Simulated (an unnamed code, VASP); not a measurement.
# Cross-check of W2CF2 between VASP and the unnamed code

Aim: how closely do two programs agree when they are given the same cell, functional and k mesh? The cell is taken from a series of runs on this material, whose earlier steps may have relaxed, scaled, displaced or heated it; both programs get it as it stands.

Method: plane waves, with VASP 6.6.1 beside it; PBE, in the unnamed code.

## (1) Set-up

The cell holds 5 atoms: 1 C, 2 W and 2 F. Cell: a = 2.900 Å, b = 2.900 Å, c = 20.000 Å, α = 90.0°, β = 90.0°, γ = 120.0°. Vacuum lies along c.

## (2) VASP: single point, PBE, pair 1

With cell and atoms fixed, the geometry can't cause a difference; cores, projectors, grids and the points listed under the comparison can.

Lines of VASP's logs that name or quote its potential files are left out.

Input file INCAR:

```
SYSTEM = W2CF2
PREC = Accurate
ENCUT = 520
EDIFF = 1E-06
NELM = 120
ISMEAR = 0
SIGMA = 0.1
LREAL = .FALSE.
ALGO = Normal
GGA = PE
NBANDS = 21
LASPH = .TRUE.
LORBIT = 11
LWAVE = .FALSE.
LCHARG = .FALSE.
ISIF = 2
LDIPOL = .TRUE.
IDIPOL = 3
DIPOL = 0.5 0.5 0.5
LVHAR = .TRUE.
GGA_COMPAT = .FALSE.
NELMDL = -8
KPAR = 2
```

Input file POSCAR:

```
W2CF2
1.0
    2.9000000000      0.0000000000      0.0000000000
   -1.4500000000      2.5114700000      0.0000000000
    0.0000000000      0.0000000000     20.0000000000
C W F
1 2 2
Direct
    0.0000000000      0.0000000000      0.5000000000
    0.3333333333      0.6666666667      0.5600000000
    0.6666666667      0.3333333333      0.4400000000
    0.6666666667      0.3333333333      0.6175000000
    0.3333333333      0.6666666667      0.3825000000
```

Input file KPOINTS:

```
Automatic mesh
0
Gamma
9 9 1
0 0 0
```

The projector-augmented-wave data sets are C, W and F (PBE family, release 64).

Run with:

```console
$ mpirun -np 2 vasp_std
```

Numbers of over 12 decimals in the logs are rounded to 6 here.

Log:

```text
[banner, memory and clock lines left out]
running    2 mpi-ranks, on    1 nodes
 distrk:  each k-point on    1 cores,    2 groups
 distr:  one band on    1 cores,    1 groups

 POSCAR found type information on POSCAR C W F
 POSCAR found :  3 types and       5 ions
 LDA part: xc-table for (Slater+PW92), standard interpolation
 POSCAR, INCAR and KPOINTS ok, starting setup
 FFT: planning ... GRIDC
 FFT: planning ... GRID_SOFT
 FFT: planning ... GRID
 WAVECAR not read
 entering main loop
       N       E                     dE             d eps       ncg     rms          rms(c)
DAV:   1     0.273934501545E+03    0.27393E+03   -0.13674E+04   504   0.119E+03
DAV:   2    -0.197982944961E+02   -0.29373E+03   -0.28340E+03   727   0.325E+02
DAV:   3    -0.450956214136E+02   -0.25297E+02   -0.24199E+02   614   0.101E+02
DAV:   4    -0.457734569368E+02   -0.67784E+00   -0.66856E+00   715   0.173E+01
DAV:   5    -0.457870429502E+02   -0.13586E-01   -0.13483E-01   642   0.203E+00
DAV:   6    -0.457873471902E+02   -0.30424E-03   -0.30363E-03   731   0.288E-01
DAV:   7    -0.457873559653E+02   -0.87751E-05   -0.87744E-05   674   0.396E-02
DAV:   8    -0.457873563036E+02   -0.33832E-06   -0.33833E-06   643   0.675E-03    0.566E+01
DAV:   9    -0.391916083102E+02    0.65957E+01   -0.30557E+01   578   0.316E+01    0.253E+01
DAV:  10    -0.391754125371E+02    0.16196E-01   -0.21583E+00   651   0.114E+01    0.804E+00
DAV:  11    -0.391153438711E+02    0.60069E-01   -0.25622E-01   619   0.349E+00    0.450E-01
DAV:  12    -0.391099888575E+02    0.53550E-02   -0.21965E-02   691   0.117E+00    0.256E-01
DAV:  13    -0.391070569119E+02    0.29319E-02   -0.58516E-03   680   0.545E-01    0.117E-01
DAV:  14    -0.391061969247E+02    0.85999E-03   -0.14566E-03   664   0.264E-01    0.515E-02
[...]
DAV:  18    -0.391074349726E+02   -0.13891E-03   -0.14713E-05   675   0.216E-02    0.107E-02
DAV:  19    -0.391075236268E+02   -0.88654E-04   -0.22085E-05   605   0.118E-02    0.616E-03
DAV:  20    -0.391075452982E+02   -0.21671E-04   -0.18201E-05   664   0.111E-02    0.584E-03
DAV:  21    -0.391075523571E+02   -0.70589E-05   -0.42907E-06   510   0.455E-03    0.117E-03
DAV:  22    -0.391075728184E+02   -0.20461E-04   -0.25240E-06   474   0.444E-03    0.105E-03
DAV:  23    -0.391075838319E+02   -0.11013E-04   -0.15616E-06   467   0.248E-03    0.657E-04
DAV:  24    -0.391075906302E+02   -0.67983E-05   -0.14447E-06   420   0.189E-03    0.198E-04
DAV:  25    -0.391075914807E+02   -0.85050E-06   -0.14349E-07   382   0.967E-04
   1 F= -.39107591E+02 E0= -.39101708E+02  d E =-.117680E-01
```

Parts of OUTCAR (step 2):

```text
ion  position               nearest neighbor table
   1  0.000  0.000  0.500-   2 2.06   3 2.06   3 2.06   2 2.06   3 2.06   2 2.06
   2  0.333  0.667  0.560-   4 2.03   4 2.03   4 2.03   1 2.06   1 2.06   1 2.06   3 2.93   3 2.93
                             3 2.93
   3  0.667  0.333  0.440-   5 2.03   5 2.03   5 2.03   1 2.06   1 2.06   1 2.06   2 2.93   2 2.93
                             2 2.93
   4  0.667  0.333  0.617-   2 2.03   2 2.03   2 2.03
   5  0.333  0.667  0.383-   3 2.03   3 2.03   3 2.03

  LATTYP: Found a hexagonal cell.
 ALAT       =     2.9000000000
 C/A-ratio  =     6.8965517241

 Subroutine GETGRP returns: Found 12 space group operations
 (whereof 12 operations were pure point group operations)

The static configuration has the point symmetry D_3d.

 Found     12 irreducible k-points:

   k-points           NKPTS =     12   k-points in BZ     NKDIM =     12   number of bands    NBANDS=     21

   dimension x,y,z NGX =    24 NGY =   24 NGZ =  150
   dimension x,y,z NGXF=    48 NGYF=   48 NGZF=  300

   ENCUT  =  520.0 eV  38.22 Ry    6.18 a.u.   5.39  5.39 37.19*2*pi/ulx,y,z

   NELECT =      30.0000    total number of electrons

 k-points in reciprocal lattice and weights: Automatic mesh
   0.00000000  0.00000000  0.00000000       0.012
   0.11111111 -0.00000000  0.00000000       0.074
   0.22222222  0.00000000  0.00000000       0.074
   0.33333333  0.00000000  0.00000000       0.074
   0.44444444  0.00000000  0.00000000       0.074
   0.11111111  0.11111111  0.00000000       0.074
   0.22222222  0.11111111  0.00000000       0.148
   0.33333333  0.11111111  0.00000000       0.148
   0.44444444  0.11111111  0.00000000       0.074
   0.22222222  0.22222222  0.00000000       0.074
   0.33333333  0.22222222  0.00000000       0.148
   0.33333333  0.33333333  0.00000000       0.025

 dipolmoment           0.000000      0.000000      0.000000 electrons x Angstroem

 average (electrostatic) potential at core
       1 -54.4074       2 -45.2950       3 -45.2950       4 -82.8854       5 -82.8854

 E-fermi :   1.7072

 k-point     1 :       0.0000    0.0000    0.0000
  band No.  band energies     occupation
    ...
     13      -1.1330      2.00000
     14      -0.8436      2.00000
     15      -0.8436      2.00000
     16       1.7080      0.99164
     17       1.7080      0.99147
     18       1.7891      0.24683
     19       2.2785      0.00000
     20       2.2785      0.00000
     21       2.6736      0.00000

 k-point     2 :       0.1111   -0.0000    0.0000
  band No.  band energies     occupation
    ...
     12      -3.6587      2.00000
     13      -1.4406      2.00000
     14      -0.5517      2.00000
     15      -0.4331      2.00000
     16       1.3996      1.99999
     17       1.7848      0.27248
     18       1.9327      0.00143
     19       2.3898      0.00000
     20       2.4758      0.00000
     21       3.2552      0.00000

 k-point     3 :       0.2222    0.0000    0.0000
  band No.  band energies     occupation
    ...
     12      -3.8922      2.00000
     13      -2.4012      2.00000
     14       0.4385      2.00000
     15       0.5860      2.00000
     16       1.1455      2.00000
     17       2.1001      0.00000
     18       2.4970      0.00000
     19       2.9146      0.00000
     20       3.0063      0.00000
     21       4.2253      0.00000

  Total       18.4189142     18.4188603     23.7569862      0.0000000     -0.0000000     -0.0000000
  in kB      202.5902865    202.5896942    261.3039283      0.0000000     -0.0000000     -0.0000000
  external PRESSURE =     222.1613030 kB  Pullay stress =       0.0000000 kB

  energy-cutoff  :      520.00
  volume of cell :      145.67
      direct lattice vectors                 reciprocal lattice vectors
     2.900000000  0.000000000  0.000000000     0.344827586  0.199086591  0.000000000
    -1.450000000  2.511470000  0.000000000     0.000000000  0.398173181  0.000000000
     0.000000000  0.000000000 20.000000000     0.000000000  0.000000000  0.050000000

 POSITION                                       TOTAL-FORCE (eV/Angst)
 -----------------------------------------------------------------------------------
      0.00000      0.00000     10.00000         0.000000      0.000000      0.000000
     -0.00000      1.67431     11.20000         0.000000      0.000000     -2.633357
      1.45000      0.83716      8.80000        -0.000000     -0.000000      2.633357
      1.45000      0.83716     12.35000         0.000000      0.000000      6.425498
     -0.00000      1.67431      7.65000        -0.000000      0.000000     -6.425498
 -----------------------------------------------------------------------------------
    total drift:                                0.000000     -0.000000      0.000000

  FREE ENERGIE OF THE ION-ELECTRON SYSTEM (eV)
  ---------------------------------------------------
  free  energy   TOTEN  =       -39.1075914807 eV

  energy  without entropy=      -39.0958235193  energy(sigma->0) =      -39.10170750

 vacuum level on the upper side and lower side of the slab         4.022         4.022

 total charge
# of ion       s       p       d       tot
------------------------------------------
    1        0.875   1.739   0.000   2.614
    2        0.593   0.795   4.707   6.095
    3        0.593   0.795   4.707   6.095
    4        1.748   4.417   0.000   6.165
    5        1.748   4.417   0.000   6.165
--------------------------------------------------
tot          5.558  12.162   9.413  27.133

[... 3 further parts left out ...]
```

The run ends at a pressure of 22.22 GPa, with forces up to 6.4 eV/Å.

## (3) the unnamed code: single point, PBE, pair 1

The unnamed code runs on its PAW soft_1 files.

The same cell, functional, mesh and smearing now go to the unnamed code, which takes its cutoff from its data sets.

Input file input.yaml:

```yaml
crystal:
  lattice:
    - [2.9, 0.0, 0.0]
    - [-1.45, 2.51147, 0.0]
    - [0.0, 0.0, 20.0]
  atoms:
    - { symbol: C, position: [0.0, 0.0, 0.5] }
    - { symbol: W, position: [0.333333, 0.666667, 0.56] }
    - { symbol: W, position: [0.666667, 0.333333, 0.44] }
    - { symbol: F, position: [0.666667, 0.333333, 0.6175] }
    - { symbol: F, position: [0.333333, 0.666667, 0.3825] }
  periodic: [true, true, false]
kpoints:
  mp_grid: { grid: [9, 9, 1] }
hamiltonian:
  xc: pbe
  pseudopotentials: { kind: paw, paw: { folder: soft_1 } }
scf:
  occupations: { method: gaussian, width: 0.1 }
output:
  forces: true
  stress: true
  eigenvalues: true
```

Run with:

```console
$ dft run input.yaml --threads 4 --pin off --max-ram 16384MiB --backend cpu --events-out ev --progress --plain --runs-dir out
```

Log:

```text
Warning: crystal.periodic: the lattice vector that does not repeat stood 0.000° off the slab's normal, 20.000 Å along it as the deck builds it. The run solves the slab on a vector along the normal, 33.200 Å long, with every atom where it was (on the deck's vector they left 15.30 Å outside them, and the widest stretch free of ions among them is 1.20 Å). A fractional position that the run reports is one of the run's ce [...]
Warning: the atoms were moved onto the symmetric positions of the space group found under crystal.symmetry.tolerance 1.0e-5 (fractional; no operation is sought that the atoms, as they stand in a round, miss by more than twice it, and no atom is moved by as much as it), and the run uses the moved positions. Before a round's move an operation carried an atom to 2.90e-6 Å from where it should land, the largest such dist [...]
crystal.periodic: the lattice vector that does not repeat stood 0.000° off the slab's normal, 20.000 Å along it as the deck builds it. The run solves the slab on a vector along the normal, 33.200 Å long, with every atom where it was (on the deck's vector they left 15.30 Å outside them, and the widest stretch free of ions among them is 1.20 Å). A fractional position that the run reports is one of the run's cell, which [...]
Engine: dft, aarch64-unknown-linux-gnu
Pseudopotentials: kind: paw
Pseudopotential: C, paw, valence charge 4, recommended cutoff 420 eV (normal), soft_1/C.paw
Pseudopotential: W, paw, valence charge 14, recommended cutoff 420 eV (normal), soft_1/W.paw
Pseudopotential: F, paw, valence charge 7, recommended cutoff 420 eV (normal), soft_1/F.paw
Functional definition: PBE
  parameter kappa = 0.804
  parameter beta = 0.066725
  exchange = pbe_x(kappa = kappa, mu = beta*pi^2/3)
  correlation = pbe_c(beta = beta)
Crystal: 5 atoms, lattice volume = 241.804 Å³
Basis set: ecut = 420 eV, 4707 PW (Γ), exchange–correlation on 40×40×450 points (8 copies of the dense FFT grid, shifted against one another)
Bands: 28, of which v1, the nominal top of the filled ones, is band 23 counted from 1 (22 counted from 0)
Symmetry: 12 space group operations
Space group: P-3m1 (ITA 164), of the structure as read, at distance tolerance 6.2e-5 Å
k-points: 12 of 81
Non-local potential: C, projectors of the file, l = 0: 2, l = 1: 2, l = 2: 1
Non-local potential: W, projectors of the file, l = 0: 3, l = 1: 2, l = 2: 2, l = 3: 1
Non-local potential: F, projectors of the file, l = 0: 2, l = 1: 2, l = 2: 1
PAW form: soft (Blöchl's): semilocal exchange-correlation on the pseudo side does not see the compensation charge
PAW one-centre angular grid: C, 110 points (default); XC on 64 Gauss nodes
PAW one-centre angular grid: W, 590 points (default); XC on 64 Gauss nodes
PAW one-centre angular grid: F, 110 points (default); XC on 64 Gauss nodes
Initial density: superposition of atomic densities (neutral atoms: chi_scale 0, normalization atom)
Initial wavefunctions: pseudopotential atomic-orbital guess
Functional: x = pbe(κ = 0.804, μ = 0.219515), c = pbe(β = 0.066725)
SCF iter   1: F=—  HF=-22638.793791 eV  |F-HF|=—  |Δ(HF+E_count)|=         —  Δρ=6.37e-2  dr2=1.88e1  ethr=3.10e-3  ⟨swp⟩=14.9  Hψ=2818  notcnv=0
preconditioner: auto → LDOS  [insulator: Δε(μ)=0.120 eV  Ē_g=10.301 eV  σ=0.100 eV  W_gap=0.59  n_scr=20 (ndim 8)  ℏωp=12.2 eV  f_vac=0.771  D(μ)=2.01/eV (n_scr^D=12)  ε∞_Penn≈2.4  β→1.0]
SCF iter   2: F=—  HF=-22636.561365 eV  |F-HF|=—  |Δ(HF+E_count)|=    2.23e0  Δρ=5.01e-2  dr2=1.96e1  ethr=3.10e-3  ⟨swp⟩=10.8  Hψ=4016  notcnv=0  defer=2
automatic band count: the SCF goes on with 33 bands, as 28 were too few: the levels above may hold too much charge
SCF iter   3: F=—  HF=-22634.284496 eV  |F-HF|=—  |Δ(HF+E_count)|=    2.28e0  Δρ=7.08e-3  dr2=3.56e-1  ethr=3.10e-3  ⟨swp⟩=5.0  Hψ=1262  notcnv=0  defer=45
SCF iter   4: F=—  HF=-22634.231284 eV  |F-HF|=—  |Δ(HF+E_count)|=   5.32e-2  Δρ=1.88e-3  dr2=6.35e-2  ethr=7.73e-4  ⟨swp⟩=3.5  Hψ=849  notcnv=0  defer=54
SCF iter   5: F=—  HF=-22634.221163 eV  |F-HF|=—  |Δ(HF+E_count)|=   1.01e-2  Δρ=9.80e-4  dr2=2.60e-2  ethr=1.38e-4  ⟨swp⟩=3.2  Hψ=734  notcnv=0  defer=54
SCF iter   6: F=—  HF=-22634.213945 eV  |F-HF|=—  |Δ(HF+E_count)|=   7.22e-3  Δρ=7.99e-4  dr2=2.13e-3  ethr=5.66e-5  ⟨swp⟩=3.9  Hψ=624  notcnv=0  defer=54
SCF iter   7: F=—  HF=-22634.213564 eV  |F-HF|=—  |Δ(HF+E_count)|=   3.81e-4  Δρ=1.56e-4  dr2=5.37e-4  ethr=4.63e-6  ⟨swp⟩=3.3  Hψ=729  notcnv=0  defer=54
SCF iter   8: F=—  HF=-22634.213613 eV  |F-HF|=—  |Δ(HF+E_count)|=   4.90e-5  Δρ=1.24e-4  dr2=8.46e-5  ethr=1.17e-6  ⟨swp⟩=4.1  Hψ=828  notcnv=0  defer=54
SCF iter   9: F=—  HF=-22634.213594 eV  |F-HF|=—  |Δ(HF+E_count)|=   1.89e-5  Δρ=2.09e-5  dr2=7.28e-6  ethr=1.84e-7  ⟨swp⟩=3.9  Hψ=882  notcnv=0  defer=54
SCF iter  10: F=—  HF=-22634.213598 eV  |F-HF|=—  |Δ(HF+E_count)|=   3.87e-6  Δρ=9.27e-6  dr2=3.15e-7  ethr=1.58e-8  ⟨swp⟩=3.5  Hψ=643  notcnv=0  defer=54
SCF iter  11: F=-22634.213599 eV  HF=-22634.213599 eV  |F-HF|=1.53e-8  |Δ(HF+E_count)|=   6.07e-7  Δρ=1.18e-6  dr2=2.21e-9  ethr=2.17e-10  ⟨swp⟩=27.8  Hψ=3950  notcnv=0
SCF 1 converged in 11 iterations: F = -22634.213599 eV  dr2 = 2.21e-9
  greatest PAW one-centre occupation: 0.999 electrons in one spin orbital (limit 2), on the W atom at site 2 (counted from 0), in its partial waves of l = 0
SCF converged after 11 iterations
Free energy (F): -22634.213599 eV
Harris-Foulkes:  -22634.213599 eV  (|F-HF|=1.53e-8)
Internal energy: -22634.201573 eV  (E = F + TS)
E sigma→0 (E₀):  -22634.207586 eV
Entropy (-TS):   -0.012025 eV (-2.405 meV/atom)
Fermi energy:    -2.257545 eV
--- Per-component energies (eV) ---
  E_band       = -1207.032744
  E_kinetic    = 1359.221704
  E_local      = -170178.480216  (includes V_loc(G=0)·N_el)
  E_nonlocal   = 151.417675
  E_hartree    = 84334.883755
  E_xc         = -743.237726
  E_vxc        = -727.509271  (∫ρ·V_xc dr)
  E_paw        = -17668.910361  (= ΣΔE_a)
  E_vpaw       = -481.455974  (= ΣTr[D̂ρ^β])
  E_aug_tail   = 0.001846  (compensation charges beyond the density's cutoff)
  E_ewald      = 80110.901749
  E_smearing   = -0.012025  (= −TS)
  E_closure    = 0.000000  (closes the sum)
  Σ components = -22634.213599   (vs F -22634.213599, Δ=0.00e0)
--- Forces (eV/Å), atoms counted from 1 ---
  atom   1  C      0.00000000    -0.00000000     0.00000000
  atom   2  W     -0.00000000     0.00000000    -2.64618240
  atom   3  W      0.00000000    -0.00000000     2.64618240
  atom   4  F      0.00000000    -0.00000000     6.30445346
  atom   5  F     -0.00000000     0.00000000    -6.30445346
  max |Σ_I F_I| component: 1.39e-17 eV/Å
--- 2D stress c σ (N/m, compression-positive) ---
       39.210139      -0.000000       0.000000
        0.000000      39.210139       0.000000
        0.000000       0.000000       0.000000
  P = ½ c Tr σ = 39.2101 N/m
--- Band table (eV; the first three rows and the last of 12) ---
  k-point 0: bands = [... 19 lower, -7.4574, -5.0947, -4.7911, -4.7911, -2.2453, -2.2453, -2.1940, -1.6673 (-1.6673°), ... 6 higher]
  k-point 1: bands = [... 19 lower, -7.6429, -5.3969, -4.5165, -4.3839, -2.5588, -2.1796, -2.0205, -1.5801 (-1.5801°), ... 6 higher]
  k-point 2: bands = [... 19 lower, -7.8657, -6.3609, -3.5311, -3.3672, -2.8181, -1.8558, -1.4532, -1.0668, ... 6 higher]
  k-point 11: bands = [... 19 lower, -9.1031, -4.2137, -2.5943, -2.5943, -1.7839, -1.3719, -1.3719, 1.5689, ... 6 higher]
  ° read free of the cell's end (the report's vacuum.weakly_bound_levels)
  °? not known for the slab's own: over its row's bound_up_to_ev there, or no deeper under its free states than its continued_xc_part_ev in size
```

Run time: 5.9 s. Hardware: 4 threads of Arm Neoverse N1, shared host; peak memory 0.58 GiB.

In the SCF lines HF is the Harris–Foulkes energy and dr2 the Hartree energy of the density residual, in eV; the loop may stop once dr2 is under the threshold and the program's other checks hold. Hψ counts applications of the Hamiltonian.

## (4) Differences

Known differences besides the potentials themselves: the unnamed code cuts the interaction across the vacuum, VASP repeats the sheet with a dipole correction (LDIPOL); the data sets hold 46 valence electrons in the unnamed code (on its PAW soft_1 files) and 30 in VASP; the cutoff is 420 eV in the unnamed code and 520 eV in VASP. Total energies have different zeros and are not compared.

Forces (eV/Å; atoms numbered as in POSCAR):

| atom | unnamed code x, y, z | VASP x, y, z |
| --- | --- | --- |
| C1 | 0.000, 0.000, 0.000 | 0.000, 0.000, 0.000 |
| W2 | 0.000, 0.000, -2.646 | 0.000, 0.000, -2.633 |
| W3 | 0.000, 0.000, 2.646 | 0.000, 0.000, 2.633 |
| F4 | 0.000, 0.000, 6.304 | 0.000, 0.000, 6.425 |
| F5 | 0.000, 0.000, -6.304 | 0.000, 0.000, -6.425 |

The forces differ by 44 meV/Å r.m.s., which is 1.8 % of the r.m.s. force of 2.536 eV/Å (both taken over all components). Where the cell holds vacuum, a pressure given here is an average over it and none of the material.

(Part 1 of 2 ends here.)

[Lines on the potential files, build, host, timing and source positions are cut from VASP's logs without a mark.]

[Logs are printed without paths, hosts, clocks, repeated set-up lines and the standing remarks that a program may print on its own settings, such as how far it seeks lower states.]

[Hosts, paths, dates, database ids (printed as entryN), source tags and the programs' standing remarks are cut or masked in the printed files.]

[VASP runs that did not converge can be left out without a line of their own.]
